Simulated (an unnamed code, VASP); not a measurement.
# Ti (Ti(0001)) in two plane-wave programs

Wanted: the spread between two codes on one cell, functional and k mesh.

Program: the unnamed code. Level of theory: plane waves, with VASP 6.6.1 beside it; single point at PBEsol. Results are calculated unless marked as measured.

In doubt: too few empty bands were carried, so the values of those runs are not to be relied on.

### Step 1. Set-up

The cell holds 8 atoms: 8 Ti. Its edges and angles: a = 2.892 Å, b = 2.892 Å, c = 30.987 Å, α = 90.0°, β = 90.0°, γ = 60.0°. It derives from Ti. As first built, before any earlier steps moved the atoms (in the runner's words): 8 layers of hcp Ti, cut at this functional's lattice. Vacuum lies along c.

### Step 2. The unnamed code: single point, PBEsol

The unnamed code runs on its default PAW (the set named soft_2) files.

With cell and atoms fixed, the geometry can't cause a difference; cores, projectors, grids and the points listed under the comparison can.

The input, input.yaml:

```yaml
crystal:
  lattice:
    - [2.8915114989, 0.0, 0.0]
    - [1.4457557494, 2.5041224134, 0.0]
    - [0.0, 0.0, 30.9874539436]
  atoms:
    - { symbol: Ti, position: [0.66666667, 0.66666667, 0.2446873218] }
    - { symbol: Ti, position: [0.0, 0.0, 0.313226727] }
    - { symbol: Ti, position: [0.66666667, 0.66666667, 0.3893298428] }
    - { symbol: Ti, position: [0.0, 0.0, 0.4630496892] }
    - { symbol: Ti, position: [0.66666667, 0.66666667, 0.5369503108] }
    - { symbol: Ti, position: [0.0, 0.0, 0.6106701572] }
    - { symbol: Ti, position: [0.66666667, 0.66666667, 0.686773273] }
    - { symbol: Ti, position: [0.0, 0.0, 0.7553126782] }
hamiltonian:
  xc: pbesol
  pseudopotentials: { kind: paw }
kpoints:
  mp_grid: { grid: [12, 12, 1] }
scf:
  occupations: { method: methfessel_paxton, width: 0.15 }
  n_extra_bands: 6
efield:
  axis: 3
  dipole_correction: true
  ramp_width: 0.04
output:
  forces: true
  eigenvalues: true
```

Command:

```console
$ dft run input.yaml --threads 4 --pin off --max-ram 9216MiB --backend cpu --events-out ev --progress --plain --runs-dir out
```

Numbers of over 12 decimals in the logs are rounded to 6 here.

The program printed:

```text
scf.n_extra_bands = 6 over 48 filled bands (N_el = 96.0): the run solves 54 bands
Engine: dft, aarch64-unknown-linux-gnu
Pseudopotentials: kind: paw
Pseudopotential: Ti, paw, valence charge 12, recommended cutoff 420 eV (normal), Ti.paw
Functional definition: PBEsol
  exchange = pbesol_x
  correlation = pbesol_c
Crystal: 8 atoms, lattice volume = 224.371 Å³
Basis set: ecut = 420 eV, 4411 PW (Γ), exchange–correlation on 40×40×432 points (8 copies of the dense FFT grid, shifted against one another)
Bands: 54, of which v1, the nominal top of the filled ones, is band 48 counted from 1 (47 counted from 0)
Symmetry: 6 space group operations
k-points: 19 of 144 (time reversal used)
Non-local potential: Ti, projectors of the file, l = 0: 3, l = 1: 2, l = 2: 3, l = 3: 1
PAW form: soft (Blöchl's): semilocal exchange-correlation on the pseudo side does not see the compensation charge
PAW frozen core: Ti, regenerated for the run's functional, and the local potential with it (the file was generated under x = pbe(κ = 0.804, μ = 0.219515), c = pbe(β = 0.066725))
PAW one-centre angular grid: Ti, 590 points (default); XC on 64 Gauss nodes
Initial density: superposition of atomic densities (neutral atoms: chi_scale 0, normalization atom), corrected by the library's trained network
Initial wavefunctions: pseudopotential atomic-orbital guess
Functional: x = pbesol(κ = 0.804, μ = 0.123457), c = pbesol(β = 0.046)
SCF iter   1: F=—  HF=-19789.259364 eV  |F-HF|=—  |Δ(HF+E_count)|=         —  Δρ=1.08e-2  dr2=6.51e0  ethr=1.77e-3  p=0.000 e·Å  D=2.80e-13 V/Å  ΔV_dip=-0.00 eV  dr2_dipole=7.21e-6  V_vac-E_F(+/−)=4.32/4.32 eV  ⟨swp⟩=9.5  Hψ=4951  notcnv=0
efield: sawtooth ramp at fractional position 0.9800 (placed from the atoms, in the widest stretch of the axis that holds none; the zero of the levels goes with the place), width 0.0400; the density the first Hamiltonian is built on has a dipole p = 0.000 e·Å; the dipole correction subtracts the counter field D = 2.80e-13 V/Å, which shifts the + side's vacuum level by -0.00 eV against the − side's; the planar-averaged density in the ramp window peaks in size at 1.5e-4 e/Å³
preconditioner: auto → LDOS  [metal: Δε(μ)=0.034 eV  Ē_g=2.173 eV  σ=0.150 eV  W_gap=0.19  n_scr=22 (ndim 8)  ℏωp=14.0 eV  f_vac=0.369  D(μ)=12.43/eV (n_scr^D=144)  β→1.0]
SCF iter   2: F=—  HF=-19789.198694 eV  |F-HF|=—  |Δ(HF+E_count)|=   6.07e-2  S|Δr|=    0.00e0  Δρ=3.39e-3  dr2=2.32e-2  ethr=1.77e-3  p=0.000 e·Å  D=1.72e-5 V/Å  ΔV_dip=-0.00 eV  dr2_dipole=4.64e-5  V_vac-E_F(+/−)=4.53/4.53 eV  ⟨swp⟩=2.2  Hψ=1293  notcnv=0
SCF iter   3: F=—  HF=-19789.197620 eV  |F-HF|=—  |Δ(HF+E_count)|=   1.07e-3  S|Δr|=    0.00e0  Δρ=1.08e-3  dr2=6.10e-3  ethr=2.41e-5  p=0.000 e·Å  D=1.57e-5 V/Å  ΔV_dip=-0.00 eV  dr2_dipole=1.29e-5  V_vac-E_F(+/−)=4.53/4.53 eV  ⟨swp⟩=3.4  Hψ=2173  notcnv=0
SCF iter   4: F=—  HF=-19789.197122 eV  |F-HF|=—  |Δ(HF+E_count)|=   4.98e-4  S|Δr|=    0.00e0  Δρ=2.45e-4  dr2=2.12e-4  ethr=6.35e-6  p=0.000 e·Å  D=8.70e-6 V/Å  ΔV_dip=-0.00 eV  dr2_dipole=4.27e-8  V_vac-E_F(+/−)=4.53/4.53 eV  ⟨swp⟩=2.5  Hψ=1484  notcnv=0
SCF iter   5: F=—  HF=-19789.197132 eV  |F-HF|=—  |Δ(HF+E_count)|=   9.64e-6  S|Δr|=    0.00e0  Δρ=1.11e-4  dr2=3.86e-5  ethr=2.21e-7  p=0.000 e·Å  D=1.16e-5 V/Å  ΔV_dip=-0.00 eV  dr2_dipole=4.18e-8  V_vac-E_F(+/−)=4.54/4.54 eV  ⟨swp⟩=2.9  Hψ=1843  notcnv=0
SCF iter   6: F=—  HF=-19789.197243 eV  |F-HF|=—  |Δ(HF+E_count)|=   1.11e-4  S|Δr|=    0.00e0  Δρ=5.11e-5  dr2=1.56e-5  ethr=4.02e-8  p=0.000 e·Å  D=6.14e-6 V/Å  ΔV_dip=-0.00 eV  dr2_dipole=2.26e-8  V_vac-E_F(+/−)=4.54/4.54 eV  ⟨swp⟩=2.4  Hψ=1722  notcnv=0
SCF iter   7: F=—  HF=-19789.197244 eV  |F-HF|=—  |Δ(HF+E_count)|=   5.14e-7  S|Δr|=    0.00e0  Δρ=1.37e-5  dr2=3.73e-7  ethr=1.63e-8  p=0.000 e·Å  D=4.97e-6 V/Å  ΔV_dip=-0.00 eV  dr2_dipole=2.26e-9  V_vac-E_F(+/−)=4.54/4.54 eV  ⟨swp⟩=2.1  Hψ=1372  notcnv=0
SCF iter   8: F=-19789.197244 eV  HF=-19789.197244 eV  |F-HF|=1.66e-8  |Δ(HF+E_count)|=   4.93e-7  S|Δr|=    0.00e0  Δρ=5.04e-6  dr2=8.37e-8  ethr=1.04e-10  p=0.000 e·Å  D=2.56e-6 V/Å  ΔV_dip=-0.00 eV  dr2_dipole=5.70e-9  V_vac-E_F(+/−)=4.54/4.54 eV  ⟨swp⟩=11.5  Hψ=4842  notcnv=0
WARN: the bands leave out some 3.533e-3 electrons a cell, over the threshold 1e-3 (by scf.eigensolver.empty_state_threshold): the first level above them, at 6.6725 eV, would hold -3.739e-2 of 2 at k-index 18, k = (0.3333, -0.3333, 0.0000) — raise scf.n_extra_bands (try 60 bands in all)
SCF 1 converged in 8 iterations: F = -19789.197244 eV  dr2 = 8.37e-8
  greatest PAW one-centre occupation: 0.999 electrons in one spin orbital (limit 2), on the Ti atom at site 3 (counted from 0), in its partial waves of l = 0
SCF converged after 8 iterations
Stability not checked: this state was not tested for a lower state beside it, because cold or Methfessel-Paxton smearing, or corrected tetrahedra, fill the levels in a way that the test cannot read (fill_not_monotonic; see scf.lower_state_search)
Free energy (F): -19789.197244 eV
Harris-Foulkes:  -19789.197244 eV  (|F-HF|=1.66e-8)
Internal energy: -19789.197254 eV  (E = F + TS)
E sigma→0 (E₀):  -19789.197247 eV
Entropy (-TS):   0.000010 eV (0.001 meV/atom)
Fermi energy:    6.530518 eV
Dipole field:    D = 0.000098 V/Å  (p = 0.000122 e·Å, saw-weighted, corrected)
Work function:   Φ+ = 4.5376 eV   Φ− = 4.5406 eV
Levels:          The Fermi level and band energies are counted from a zero that moves with the ramp; work functions are not
--- Per-component energies (eV) ---
  E_band       = -1902.077892
  E_kinetic    = 2185.194263
  E_local      = -108508.770156  (includes V_loc(G=0)·N_el)
  E_nonlocal   = 77.569529
  E_hartree    = 53341.781600
  E_xc         = -773.973864
  E_vxc        = -972.544567  (∫ρ·V_xc dr)
  E_paw        = -8181.749519  (= ΣΔE_a)
  E_vpaw       = -1367.115700  (= ΣTr[D̂ρ^β])
  E_aug_tail   = 0.000842  (compensation charges beyond the density's cutoff)
  E_efield     = 0.000000  (sawtooth field / dipole correction)
  E_vefield    = 0.000000  (∫n·V_field dr)
  E_ewald      = 42069.634976
  E_core_change = 1.115074  (= ΣΔE_core)
  E_smearing   = 0.000010  (= −TS)
  E_closure    = 0.000000  (closes the sum)
  Σ components = -19789.197244   (vs F -19789.197244, Δ=0.00e0)
--- Forces (eV/Å), atoms counted from 1 ---
  atom   1  Ti    -0.00000000    -0.00000000    -0.08198626
  atom   2  Ti     0.00000000     0.00000000     0.06368363
  atom   3  Ti    -0.00000000    -0.00000000    -0.01029132
  atom   4  Ti     0.00000000     0.00000000    -0.00569829
  atom   5  Ti    -0.00000000    -0.00000000     0.00571886
  atom   6  Ti     0.00000000     0.00000000     0.01019093
  atom   7  Ti    -0.00000000    -0.00000000    -0.06361628
  atom   8  Ti     0.00000000     0.00000000     0.08196990
  max |Σ_I F_I| component: 2.88e-5 eV/Å
--- Band table (eV; the first three rows and the last of 19) ---
  k-point 0: bands = [... 44 lower, 6.9948, 7.1085, 7.1419, 7.1419, 7.1653, 7.1653, 7.1996, 7.1996, ... 2 higher]
  k-point 1: bands = [... 44 lower, 6.7630, 6.8352, 6.9752, 7.0377, 7.0543, 7.1845, 7.2407, 7.2543, ... 2 higher]
  k-point 2: bands = [... 44 lower, 6.3075, 6.4814, 6.5436, 6.6928, 6.7629, 6.9664, 7.0991, 7.1895, ... 2 higher]
  k-point 18: bands = [... 44 lower, 5.3094, 5.7135, 5.7135, 6.3817, 6.3817, 6.5231, 6.5231, 6.6489, ... 2 higher]
```

It took 8.5 s on 4 threads of Arm Neoverse V1, shared host; peak memory 0.64 GiB; 33 s of CPU time.

Reading the cycles: dr2 is the Hartree energy of the density residual (eV), the measure of convergence; HF is the Harris–Foulkes estimate of the energy, which meets the free energy F at convergence.

### Step 3. VASP: single point, PBEsol

The same cell, functional, mesh and smearing now go to VASP, with its own data sets and cutoff.

Lines of VASP's logs that name or quote its potential files are left out.

The input, INCAR:

```
SYSTEM = Ti
PREC = Normal
ENCUT = 320
EDIFF = 1E-06
NELM = 120
ISMEAR = 1
SIGMA = 0.15
LREAL = .FALSE.
ALGO = Fast
GGA = PS
NBANDS = 24
LASPH = .TRUE.
LORBIT = 11
LWAVE = .FALSE.
LCHARG = .TRUE.
KPAR = 4
IDIPOL = 3
LDIPOL = .TRUE.
DIPOL = 0.5 0.5 0.5
LVHAR = .TRUE.
LVACPOTAV = .TRUE.
NEDOS = 1500
```

The input, POSCAR:

```
Ti
1.0
    2.8915114989      0.0000000000      0.0000000000
    1.4457557494      2.5041224134      0.0000000000
    0.0000000000      0.0000000000     30.9874539436
Ti
8
Direct
    0.6666666700      0.6666666700      0.2446873218
    0.0000000000      0.0000000000      0.3132267270
    0.6666666700      0.6666666700      0.3893298428
    0.0000000000      0.0000000000      0.4630496892
    0.6666666700      0.6666666700      0.5369503108
    0.0000000000      0.0000000000      0.6106701572
    0.6666666700      0.6666666700      0.6867732730
    0.0000000000      0.0000000000      0.7553126782
```

The input, KPOINTS:

```
Automatic mesh
0
Gamma
12 12 1
0 0 0
```

Potentials, in the order of the species: Ti (PBE family, release 64).

Command:

```console
$ mpirun -np 4 vasp_std
```

The program printed:

```text
[banner, memory and clock lines left out]
running    4 mpi-ranks, on    1 nodes
 distrk:  each k-point on    1 cores,    4 groups
 distr:  one band on    1 cores,    1 groups

 POSCAR found type information on POSCAR Ti
 POSCAR found :  1 types and       8 ions
|                                                                             |
|               ----> ADVICE to this user running VASP <----                  |
|                                                                             |
|     You enforced a specific xc type in the INCAR file but a different       |
|     [... a line on the potential file left out ...]
|     I HOPE YOU KNOW WHAT YOU ARE DOING!                                     |
|                                                                             |

 LDA part: xc-table for (Slater+PW92), standard interpolation
 POSCAR, INCAR and KPOINTS ok, starting setup
 FFT: planning ... GRIDC
 FFT: planning ... GRID_SOFT
 FFT: planning ... GRID
 WAVECAR not read
 entering main loop
       N       E                     dE             d eps       ncg     rms          rms(c)
DAV:   1     0.110479782786E+03    0.11048E+03   -0.78804E+03   912   0.746E+02
DAV:   2    -0.576361763093E+02   -0.16812E+03   -0.15720E+03  1016   0.197E+02
DAV:   3    -0.741540282561E+02   -0.16518E+02   -0.15458E+02  1304   0.619E+01
DAV:   4    -0.750827633491E+02   -0.92874E+00   -0.90021E+00  1416   0.155E+01
DAV:   5    -0.751169058159E+02   -0.34142E-01   -0.33896E-01  1384   0.269E+00    0.340E+01
RMM:   6    -0.101601198539E+03   -0.26484E+02   -0.81940E+01  1613   0.723E+01    0.219E+01
RMM:   7    -0.117735156498E+03   -0.16134E+02   -0.11389E+02  1503   0.701E+01    0.225E+01
RMM:   8    -0.729665087490E+02    0.44769E+02   -0.24201E+01  1131   0.270E+01    0.171E+01
RMM:   9    -0.679088530545E+02    0.50577E+01   -0.11854E+01  1425   0.112E+01    0.127E+01
RMM:  10    -0.676115939991E+02    0.29726E+00   -0.65594E+00  1337   0.989E+00    0.124E+01
RMM:  11    -0.672972755034E+02    0.31432E+00   -0.14531E+01  1450   0.176E+01    0.987E+00
RMM:  12    -0.655923234683E+02    0.17050E+01   -0.27587E+00  1328   0.655E+00    0.773E+00
RMM:  13    -0.646794059186E+02    0.91292E+00   -0.21692E+00  1416   0.401E+00    0.497E+00
RMM:  14    -0.646846875153E+02   -0.52816E-02   -0.46662E-01  1328   0.232E+00    0.486E+00
[...]
RMM:  34    -0.642598124957E+02   -0.27341E-04   -0.25000E-04   827   0.479E-03    0.133E-03
RMM:  35    -0.642598075048E+02    0.49909E-05    0.54971E-05   799   0.442E-03    0.635E-04
RMM:  36    -0.642598292699E+02   -0.21765E-04   -0.21611E-04   625   0.316E-03    0.411E-04
RMM:  37    -0.642598263023E+02    0.29676E-05    0.30100E-05   566   0.291E-03    0.467E-04
RMM:  38    -0.642598452239E+02   -0.18922E-04   -0.18880E-04   569   0.294E-03    0.494E-04
RMM:  39    -0.642598437709E+02    0.14530E-05    0.15429E-05   633   0.312E-03    0.541E-04
RMM:  40    -0.642598605598E+02   -0.16789E-04   -0.16767E-04   510   0.288E-03    0.575E-04
RMM:  41    -0.642598602632E+02    0.29662E-06    0.32090E-06   523   0.288E-03
|                                                                             |
|           W    W    AA    RRRRR   N    N  II  N    N   GGGG   !!!           |
|           W    W   A  A   R    R  NN   N  II  NN   N  G    G  !!!           |
|           W    W  A    A  R    R  N N  N  II  N N  N  G       !!!           |
|           W WW W  AAAAAA  RRRRR   N  N N  II  N  N N  G  GGG   !            |
|           WW  WW  A    A  R   R   N   NN  II  N   NN  G    G                |
|           W    W  A    A  R    R  N    N  II  N    N   GGGG   !!!           |
|                                                                             |
|     Did not find any points to average over, which means that no vacuum     |
|     field-free region was found. Please increase the size of  your cell     |
|     in the dimension of the dipole correction to obtain accurate            |
|     workfunction values.                                                    |
|                                                                             |

   1 F= -.64259860E+02 E0= -.64261040E+02  d E =0.354064E-02
```

(Continued in part 2 of 2.)

[Lines on the potential files, build, host, timing and source positions are cut from VASP's logs without a mark.]

[Logs are printed without paths, hosts, clocks, repeated set-up lines and the standing remarks that a program may print on its own settings, such as how far it seeks lower states.]

[Hosts, paths, dates, database ids (printed as entryN), source tags and the programs' standing remarks are cut or masked in the printed files.]

[The remark on too few empty bands rests on warnings of the unnamed-code runs; the VASP runs of these pairs gave none.]
